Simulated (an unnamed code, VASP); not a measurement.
# InP in two plane-wave programs

Wanted: the spread between two codes on one cell, functional and k mesh. The cell is taken from a series of runs on this material, whose earlier steps may have relaxed, scaled, displaced or heated it; both programs get it as it stands.

Main program and level: unnamed code; plane waves, with VASP 6.6.1 beside it; PBEsol.

**1. Set-up**

Symmetry: P6_3mc, No. 186, hexagonal system. The conventional cell has a = 4.150 Å, b = 4.150 Å, c = 6.780 Å, α = 90.00°, β = 90.00°, γ = 120.00°. In has 4 P at 2.54 Å nearest. Nearest to P lie 4 In at 2.54 Å. Farther neighbours are not listed.

**2. VASP: relaxation of cell and atoms, PBEsol, pair 1**

The relaxed volume is the usual yardstick between codes: in a stiff, nearly cubic crystal its relative difference is about their pressure difference at one cell divided by the bulk modulus.

Lines of VASP's logs that name or quote its potential files are left out.

Input file INCAR:

```
SYSTEM = InP
PREC = Accurate
ENCUT = 500
EDIFF = 1E-07
NELM = 120
ISMEAR = -1
SIGMA = 0.02
LREAL = .FALSE.
ALGO = Normal
GGA = PS
NBANDS = 24
LORBIT = 11
LWAVE = .FALSE.
LCHARG = .FALSE.
ISIF = 3
IBRION = 2
NSW = 80
EDIFFG = -0.005
LASPH = .TRUE.
GGA_COMPAT = .FALSE.
NELMIN = 4
EFERMI = MIDGAP
KPAR = 4
```

Input file POSCAR:

```
InP
1.0
    4.1500000000      0.0000000000      0.0000000000
   -2.0750000000      3.5940054300      0.0000000000
    0.0000000000      0.0000000000      6.7800000000
In P
2 2
Direct
    0.3333333433      0.6666666767      0.0000000000
    0.6666666767      0.3333333433      0.5000000000
    0.3333333433      0.6666666767      0.3750000000
    0.6666666767      0.3333333433      0.8750000000
```

Input file KPOINTS:

```
Automatic mesh
0
Gamma
8 8 5
0 0 0
```

Potentials, in the order of the species: In_d and P (PBE family, release 64).

Command:

```bash
$ mpirun -np 4 vasp_std
```

Numbers of over 12 decimals in the logs are rounded to 6 here.

The log of the run:

```text
[banner, memory and clock lines left out]
running    4 mpi-ranks, on    1 nodes
 distrk:  each k-point on    1 cores,    4 groups
 distr:  one band on    1 cores,    1 groups

 POSCAR found type information on POSCAR InP
 POSCAR found :  2 types and       4 ions
|                                                                             |
|               ----> ADVICE to this user running VASP <----                  |
|                                                                             |
|     You enforced a specific xc type in the INCAR file but a different       |
|     [... a line on the potential file left out ...]
|     I HOPE YOU KNOW WHAT YOU ARE DOING!                                     |
|                                                                             |

 LDA part: xc-table for (Slater+PW92), standard interpolation
 POSCAR, INCAR and KPOINTS ok, starting setup
 FFT: planning ... GRIDC
 FFT: planning ... GRID_SOFT
 FFT: planning ... GRID
 WAVECAR not read
 entering main loop
       N       E                     dE             d eps       ncg     rms          rms(c)
DAV:   1     0.292873499757E+03    0.29287E+03   -0.16766E+04  1440   0.168E+03
DAV:   2     0.903038607310E+01   -0.28384E+03   -0.27670E+03  1512   0.403E+02
DAV:   3    -0.180884580570E+02   -0.27119E+02   -0.26922E+02  1856   0.139E+02
DAV:   4    -0.190546762558E+02   -0.96622E+00   -0.96536E+00  1744   0.284E+01
DAV:   5    -0.191055687275E+02   -0.50892E-01   -0.50889E-01  2320   0.575E+00    0.791E+00
DAV:   6    -0.183569357456E+02    0.74863E+00   -0.15510E+00  1984   0.179E+01    0.444E+00
DAV:   7    -0.182993321007E+02    0.57604E-01   -0.59772E-01  2304   0.517E+00    0.146E+00
DAV:   8    -0.182919298103E+02    0.74023E-02   -0.78339E-02  2136   0.322E+00    0.602E-01
DAV:   9    -0.182912534329E+02    0.67638E-03   -0.90251E-03  2096   0.143E+00    0.223E-01
DAV:  10    -0.182914596536E+02   -0.20622E-03   -0.71481E-04  1824   0.208E-01    0.137E-01
DAV:  11    -0.182915372745E+02   -0.77621E-04   -0.45065E-04  1920   0.225E-01    0.110E-01
DAV:  12    -0.182915374075E+02   -0.13300E-06   -0.40151E-05  1720   0.441E-02    0.379E-02
DAV:  13    -0.182915377800E+02   -0.37252E-06   -0.46712E-06  2248   0.128E-02    0.225E-02
DAV:  14    -0.182915385335E+02   -0.75347E-06   -0.84333E-07  1432   0.526E-03    0.531E-03
DAV:  15    -0.182915385290E+02    0.44297E-08   -0.35485E-07  1648   0.615E-03
   1 F= -.18291539E+02 E0= -.18291539E+02  d E =-.182915E+02
[...]
2 F= -.18292077E+02 E0= -.18292077E+02  d E =-.538147E-03
[...]
3 F= -.18292200E+02 E0= -.18292200E+02  d E =-.661635E-03
[...]
4 F= -.18292256E+02 E0= -.18292256E+02  d E =-.559432E-04
 trial-energy change:   -0.000056  1 .order   -0.000056   -0.000068   -0.000044
 step:   2.6484(harm=  2.6484)  dis= 0.00199  next Energy=   -18.292296 (dE=-0.961E-04)
 bond charge predicted
       N       E                     dE             d eps       ncg     rms          rms(c)
DAV:   1    -0.182925068709E+02   -0.25081E-03   -0.25900E-02  1656   0.106E+00    0.978E-02
DAV:   2    -0.182923762481E+02    0.13062E-03   -0.12354E-03  2328   0.385E-01    0.545E-02
DAV:   3    -0.182923054917E+02    0.70756E-04   -0.14655E-04  2272   0.136E-01    0.223E-02
DAV:   4    -0.182922958536E+02    0.96381E-05   -0.31767E-05  2312   0.592E-02    0.127E-02
DAV:   5    -0.182922958284E+02    0.25203E-07   -0.30012E-06  2016   0.205E-02    0.441E-03
DAV:   6    -0.182922959167E+02   -0.88323E-07   -0.38830E-07  1448   0.594E-03
   5 F= -.18292296E+02 E0= -.18292296E+02  d E =-.957523E-04
 curvature:  -1.38 expect dE=-0.802E-05 dE for cont linesearch -0.440E-08
 trial: gam= 0.08297 g(F)=  0.146E-05 g(S)=  0.437E-05 ort =-0.491E-06 (trialstep = 0.128E+01)
 search vector abs. value=  0.627E-05
 reached required accuracy - stopping structural energy minimisation
```

From OUTCAR (step 2):

```text
ion  position               nearest neighbor table
   1  0.333  0.667  0.000-   4 2.54   4 2.54   4 2.54   3 2.54
   2  0.667  0.333  0.500-   3 2.54   3 2.54   3 2.54   4 2.54
   3  0.333  0.667  0.375-   2 2.54   2 2.54   2 2.54   1 2.54
   4  0.667  0.333  0.875-   1 2.54   1 2.54   1 2.54   2 2.54

  LATTYP: Found a hexagonal cell.
 ALAT       =     4.1500000000
 C/A-ratio  =     1.6337349398

 Subroutine GETGRP returns: Found 12 space group operations
 (whereof  6 operations were pure point group operations)

The static configuration has the point symmetry C_3v.
 The point group associated with its full space group is C_6v.

 Found     30 irreducible k-points:

   k-points           NKPTS =     30   k-points in BZ     NKDIM =     30   number of bands    NBANDS=     24

   dimension x,y,z NGX =    30 NGY =   30 NGZ =   50
   dimension x,y,z NGXF=    60 NGYF=   60 NGZF=  100

   ENCUT  =  500.0 eV  36.75 Ry    6.06 a.u.   7.57  7.57 12.36*2*pi/ulx,y,z

   NELECT =      36.0000    total number of electrons

 k-points in reciprocal lattice and weights: Automatic mesh
   0.00000000  0.00000000  0.00000000       0.003
   0.12500000 -0.00000000  0.00000000       0.019
   0.25000000 -0.00000000  0.00000000       0.019
   0.37500000 -0.00000000  0.00000000       0.019
   0.50000000 -0.00000000  0.00000000       0.009
   0.12500000  0.12500000  0.00000000       0.019
   0.25000000  0.12500000  0.00000000       0.038
   0.37500000  0.12500000  0.00000000       0.038
   0.25000000  0.25000000  0.00000000       0.019
[...]
0.25000000  0.25000000  0.40000000       0.038
   0.37500000  0.25000000  0.40000000       0.038

 average (electrostatic) potential at core
       1 -95.5729       2 -95.5729       3 -82.8235       4 -82.8235

 E-fermi :   5.3773

 k-point     1 :       0.0000    0.0000    0.0000
  band No.  band energies     occupation
    ...
     14       4.0124      2.00000
     15       4.0124      2.00000
     16       4.9418      2.00000
     17       5.0511      2.00000
     18       5.0511      2.00000
     19       5.6878      0.00000
     20       6.1778      0.00000
     21       8.9307      0.00000
     22       8.9307      0.00000
     23       9.2215      0.00000
    ...

 k-point     2 :       0.1250   -0.0000    0.0000
  band No.  band energies     occupation
    ...
     14       3.0082      2.00000
     15       3.7504      2.00000
     16       3.7537      2.00000
     17       4.7698      2.00000
     18       4.8842      2.00000
     19       6.6868      0.00000
     20       7.0085      0.00000
     21       8.6726      0.00000
     22       9.2263      0.00000
     23       9.4889      0.00000
    ...

 k-point     3 :       0.2500   -0.0000    0.0000
  band No.  band energies     occupation
    ...
     14       1.7128      2.00000
     15       2.1996      2.00000
     16       3.2464      2.00000
     17       4.2314      2.00000
     18       4.5029      2.00000
     19       7.1446      0.00000
     20       7.3924      0.00000
     21       9.0938      0.00000
     22       9.4832      0.00000
     23       9.6876      0.00000
    ...

  Total        0.0133914      0.0133914     -0.0018796      0.0000000      0.0000000      0.0000000
  in kB        0.2114566      0.2114566     -0.0296805      0.0000000      0.0000000      0.0000000
  external PRESSURE =       0.1310776 kB  Pullay stress =       0.0000000 kB

  energy-cutoff  :      500.00
  volume of cell :      101.46
      direct lattice vectors                 reciprocal lattice vectors
     4.148021540  0.000000000  0.000000000     0.241078787  0.139186902  0.000000000
    -2.074010770  3.592292034 -0.000000000     0.000000000  0.278373804  0.000000000
     0.000000000 -0.000000000  6.809317885     0.000000000  0.000000000  0.146857588

 POSITION                                       TOTAL-FORCE (eV/Angst)
 -----------------------------------------------------------------------------------
      0.00000      2.39486      0.00129         0.000000     -0.000000      0.002753
      2.07401      1.19743      3.40595        -0.000000     -0.000000      0.002753
      0.00000      2.39486      2.55220         0.000000      0.000000     -0.002753
      2.07401      1.19743      5.95686        -0.000000      0.000000     -0.002753
 -----------------------------------------------------------------------------------
    total drift:                               -0.000013     -0.000022      0.000174

  FREE ENERGIE OF THE ION-ELECTRON SYSTEM (eV)
  ---------------------------------------------------
  free  energy   TOTEN  =       -18.2922959167 eV

  energy  without entropy=      -18.2922959160  energy(sigma->0) =      -18.29229592

 reached required accuracy - stopping structural energy minimisation

 total charge
# of ion       s       p       d       tot
------------------------------------------
    1        0.827   0.766   9.900  11.493
    2        0.827   0.766   9.900  11.493
    3        1.028   1.476   0.000   2.503
    4        1.028   1.476   0.000   2.503
--------------------------------------------------
tot          3.709   4.483  19.800  27.992

[... 3 further parts left out ...]
```

CONTCAR:

```
InP
   1.00000000000000
     4.1480215401997613    0.0000000000000000    0.0000000000000000
    -2.0740107700998807    3.5922920335464781   -0.0000000000000000
     0.0000000000000000   -0.0000000000000000    6.8093178845054965
  In              P
     2     2
Direct
     0.3333333432999979    0.6666666766999967    0.0001900017996776
     0.6666666766999967    0.3333333432999979    0.5001900017996777
     0.3333333432999979    0.6666666766999967    0.3748099982003224
     0.6666666766999967    0.3333333432999979    0.8748099982003223
```

The run keeps the 12 symmetry operations of its start, so it cannot find a distortion of lower symmetry.

**3. The unnamed code: relaxation of cell and atoms, PBEsol, pair 1**

The unnamed code runs on its PAW soft_1 files.

The same cell, functional, mesh and smearing now go to the unnamed code.

Input file input.yaml:

```yaml
crystal:
  lattice:
    - [4.15, 0.0, 0.0]
    - [-2.075, 3.59400543, 0.0]
    - [0.0, 0.0, 6.78]
  atoms:
    - { symbol: In, position: [0.33333333, 0.66666667, 0.0] }
    - { symbol: In, position: [0.66666667, 0.33333333, 0.5] }
    - { symbol: P, position: [0.33333333, 0.66666667, 0.375] }
    - { symbol: P, position: [0.66666667, 0.33333333, 0.875] }
kpoints:
  mp_grid: { grid: [8, 8, 5] }
scf:
  occupations: { method: fermi_dirac, width: 0.02 }
hamiltonian:
  xc: pbesol
  pseudopotentials: { kind: paw, paw: { folder: soft_1 }, xc_functional: pbe }
basis:
  ecutwfc: 600
output:
  forces: true
  stress: true
relax:
  f_tol: 0.005
  max_steps: 70
  cell: { stress_tol: 0.02, p_target: 0 }
```

Command:

```bash
$ dft run input.yaml --threads 4 --pin off --max-ram 10240MiB --backend cpu --events-out ev --progress --plain --runs-dir out
```

The log of the run:

```text
Engine: dft, aarch64-unknown-linux-gnu
Pseudopotentials: kind: paw
Pseudopotential: In, paw, valence charge 13, recommended cutoff 420 eV (normal), soft_1/In.paw
Pseudopotential: P, paw, valence charge 5, recommended cutoff 420 eV (normal), soft_1/P.paw
Functional definition: PBEsol
  exchange = pbesol_x
  correlation = pbesol_c
Crystal: 4 atoms, lattice volume = 101.125 Å³
Basis set: ecut = 600 eV, 3369 PW (Γ), exchange–correlation on 72×72×120 points (8 copies of the dense FFT grid, shifted against one another)
Bands: 22, of which v1, the nominal top of the filled ones, is band 18 counted from 1 (17 counted from 0)
Symmetry: 12 space group operations
Space group: P63mc (ITA 186), of the structure as read, at distance tolerance 4.7e-5 Å
k-points: 30 of 320 (time reversal used)
Non-local potential: In, projectors of the file, l = 0: 2, l = 1: 2, l = 2: 2, l = 3: 1
Non-local potential: P, projectors of the file, l = 0: 2, l = 1: 2, l = 2: 1
PAW form: soft (Blöchl's): semilocal exchange-correlation on the pseudo side does not see the compensation charge
PAW frozen core: In, regenerated for the run's functional, and the local potential with it (the file was generated under x = pbe(κ = 0.804, μ = 0.219515), c = pbe(β = 0.066725))
PAW frozen core: P, regenerated for the run's functional, and the local potential with it (the file was generated under x = pbe(κ = 0.804, μ = 0.219515), c = pbe(β = 0.066725))
PAW one-centre angular grid: In, 590 points (default); XC on 64 Gauss nodes
PAW one-centre angular grid: P, 110 points (default); XC on 64 Gauss nodes
Initial density: superposition of atomic densities (chi_scale 0.1, normalization cell, long waves kept (reshape's long-wave potential 0.00 eV rms))
Initial wavefunctions: pseudopotential atomic-orbital guess
Functional: x = pbesol(κ = 0.804, μ = 0.123457), c = pbesol(β = 0.046)
SCF iter   1: F=—  HF=-12532.276928 eV  |F-HF|=—  |Δ(HF+E_count)|=         —  Δρ=3.29e-2  dr2=1.53e0  ethr=3.10e-3  ⟨swp⟩=7.9  Hψ=3789  notcnv=0
preconditioner: auto → Resta (q_TF=auto, 2.297 Å⁻¹)  ε∞=3.9  [insulator: Δε(μ)=0.957 eV  Ē_g=12.956 eV  σ=0.020 eV  W_gap=1.00  n_scr=22 (ndim 8)  ℏωp=22.2 eV  f_vac=0.000  D(μ)=0.00/eV (n_scr^D=0)  ε∞_Penn≈3.9]
SCF iter   2: F=—  HF=-12531.894215 eV  |F-HF|=—  |Δ(HF+E_count)|=   3.83e-1  Δρ=1.78e-2  dr2=3.20e-1  ethr=3.10e-3  ⟨swp⟩=3.4  Hψ=1243  notcnv=0
SCF iter   3: F=—  HF=-12531.834195 eV  |F-HF|=—  |Δ(HF+E_count)|=   6.00e-2  Δρ=4.02e-3  dr2=1.98e-2  ethr=8.88e-4  ⟨swp⟩=2.2  Hψ=918  notcnv=0
SCF iter   4: F=—  HF=-12531.835087 eV  |F-HF|=—  |Δ(HF+E_count)|=   8.92e-4  Δρ=8.78e-4  dr2=1.32e-3  ethr=5.50e-5  ⟨swp⟩=3.1  Hψ=1192  notcnv=0
SCF iter   5: F=—  HF=-12531.835972 eV  |F-HF|=—  |Δ(HF+E_count)|=   8.85e-4  Δρ=3.48e-4  dr2=1.50e-4  ethr=3.66e-6  ⟨swp⟩=2.5  Hψ=1261  notcnv=0
SCF iter   6: F=—  HF=-12531.836160 eV  |F-HF|=—  |Δ(HF+E_count)|=   1.88e-4  Δρ=4.66e-5  dr2=2.25e-6  ethr=4.16e-7  ⟨swp⟩=2.8  Hψ=1227  notcnv=0
SCF iter   7: F=—  HF=-12531.836146 eV  |F-HF|=—  |Δ(HF+E_count)|=   1.35e-5  Δρ=9.04e-6  dr2=1.21e-7  ethr=6.24e-9  ⟨swp⟩=2.8  Hψ=1000  notcnv=0
SCF iter   8: F=-12531.836147 eV  HF=-12531.836147 eV  |F-HF|=3.89e-9  |Δ(HF+E_count)|=   1.69e-7  Δρ=1.79e-6  dr2=4.20e-9  ethr=2.78e-10  ⟨swp⟩=5.1  Hψ=2280  notcnv=0
SCF 1 converged in 8 iterations: F = -12531.836147 eV  dr2 = 4.20e-9
  greatest PAW one-centre occupation: 0.981 electrons in one spin orbital (limit 2), on the In atom at site 0 (counted from 0), in its partial waves of l = 2
relax step   1: F+E_penalty+E_count = -12531.83614666 eV  Δ(F+E_penalty+E_count) = +0.000e0 eV  max|allowed force component| = 2.055e-2 eV/Å  Δτ_max = 0.0000 Å  P = +0.274 GPa  Ω = 101.125 Å³  (8 SCF iters, dr2 threshold 1.00e-7 eV, accepted)
[...]
relax step   2: F+E_penalty+E_count = -12531.83688054 eV  Δ(F+E_penalty+E_count) = -7.339e-4 eV  max|allowed force component| = 5.472e-3 eV/Å  Δτ_max = 0.0027 Å  P = -0.063 GPa  Ω = 101.621 Å³  energy of the carried Pulay correction = -1.260e-5 eV  (4 SCF iters, dr2 threshold 4.00e-7 eV, accepted)
[...]
relax step   3: F+E_penalty+E_count = -12531.83695883 eV  Δ(F+E_penalty+E_count) = -7.830e-5 eV  max|allowed force component| = 2.135e-3 eV/Å  Δτ_max = 0.0012 Å  P = -0.001 GPa  Ω = 101.531 Å³  energy of the carried Pulay correction = -1.031e-5 eV  (4 SCF iters, dr2 threshold 5.34e-8 eV, accepted)
[...]
relax step   4: F+E_penalty+E_count = -12531.83696788 eV  Δ(F+E_penalty+E_count) = -9.041e-6 eV  max|allowed force component| = 2.127e-3 eV/Å  Δτ_max = 0.0000 Å  P = -0.001 GPa  Ω = 101.531 Å³  stress off target by 4.49e-3 GPa  SCF on the basis re-selected at this cell (its energy is not comparable with the rows above)  (6 SCF iters)
basis re-selected at this cell: Δ(F+E_penalty+E_count) = -9.041e-6 eV, ΔP = +0.000 GPa vs the last step (what re-selecting the basis moved, of the pressure what is left beyond the Pulay correction that the steps carried, after the strain that the cell walked since its last selection, with what the two solves' SCF thresholds leave and, on support functions, any second-order correction that the steps lacked; it is no m [...]
SCF converged after 6 iterations
Free energy (F): -12531.836968 eV
Harris-Foulkes:  -12531.836968 eV  (|F-HF|=3.64e-12)
Internal energy: -12531.836968 eV  (E = F + TS)
E sigma→0 (E₀):  -12531.836968 eV
Fermi energy:    7.186897 eV
--- Per-component energies (eV) ---
  E_band       = -109.769606
  E_kinetic    = 575.025313
  E_local      = -2679.233489  (includes V_loc(G=0)·N_el)
  E_nonlocal   = 722.118333
  E_hartree    = 1072.376988
  E_xc         = -426.729600
  E_vxc        = -300.267025  (∫ρ·V_xc dr)
  E_paw        = -9363.936255  (= ΣΔE_a)
  E_vpaw       = -572.166616  (= ΣTr[D̂ρ^β])
  E_aug_tail   = -0.000123  (compensation charges beyond the density's cutoff)
  E_ewald      = -2432.022135
  E_core_change = 0.563999  (= ΣΔE_core)
  E_smearing   = -0.000000  (= −TS)
  E_closure    = 0.000000  (closes the sum)
  Σ components = -12531.836968   (vs F -12531.836968, Δ=0.00e0)
--- Forces (eV/Å), atoms counted from 1 ---
  atom   1  In    -0.00000000    -0.00000000    -0.00212748
  atom   2  In    -0.00000000     0.00000000    -0.00212748
  atom   3  P      0.00000000    -0.00000000     0.00212747
  atom   4  P      0.00000000     0.00000000     0.00212747
  max |Σ_I F_I| component: 1.66e-8 eV/Å
--- Stress (GPa, compression-positive) ---
       -0.003938       0.000000       0.000000
        0.000000      -0.003938      -0.000000
        0.000000      -0.000000       0.004489
  P = ⅓ Tr σ = -0.0011 GPa (-0.011 kbar)
--- Relaxed structure (3 steps of the walk, 3 accepted, 1 SCFs on fresh bases) ---
  F+E_penalty+E_count = -12531.83696788 eV   max|allowed force component| = 2.127e-3 eV/Å   (the final SCF, on the basis selected at the relaxed cell)
  cell:  # Å, volume = 101.5310 Å³
    - [4.149063, 0.0, 9.785451468784476e-19]
    - [-2.074531, 3.593194, -4.892725734392258e-19]
    - [1.5986833956317967e-18, 0, 6.810331]
  atoms:
    - { symbol: In, position: [0.333333, 0.666667, 0.000229699] }
    - { symbol: In, position: [0.666667, 0.333333, 0.500230] }
    - { symbol: P, position: [0.333333, 0.666667, 0.374770] }
    - { symbol: P, position: [0.666667, 0.333333, 0.874770] }
```

Together with a second run for the bands and any earlier pass of the relaxation (not shown), it took 11 s on 4 threads of Arm Neoverse V2, shared host.

**4. Side by side**

Known differences besides the potentials themselves: the cutoff is 600 eV in the unnamed code and 500 eV in VASP; the unnamed code makes its cores anew for this functional, VASP keeps those of its PBE data sets; the unnamed code adds a Pulay correction to the stress that steers its cell, VASP none. Total energies have different zeros and are not compared.

Compared:

```tsv
quantity	unnamed code	VASP	difference
volume (Å³)	101.53	101.47	+0.07 %
edge a after relaxation, in the typed setting (Å)	4.149	4.148	+0.03 %
edge c after relaxation, in the typed setting (Å)	6.810	6.809	+0.01 %
```

(Part 1 of 2 ends here.)

[Lines on the potential files, build, host, timing and source positions are cut from VASP's logs without a mark.]

[Logs are printed without paths, hosts, clocks, repeated set-up lines and the standing remarks that a program may print on its own settings, such as how far it seeks lower states.]

[Hosts, paths, dates, database ids (printed as entryN), source tags and the programs' standing remarks are cut or masked in the printed files.]

[VASP runs that did not converge can be left out without a line of their own.]
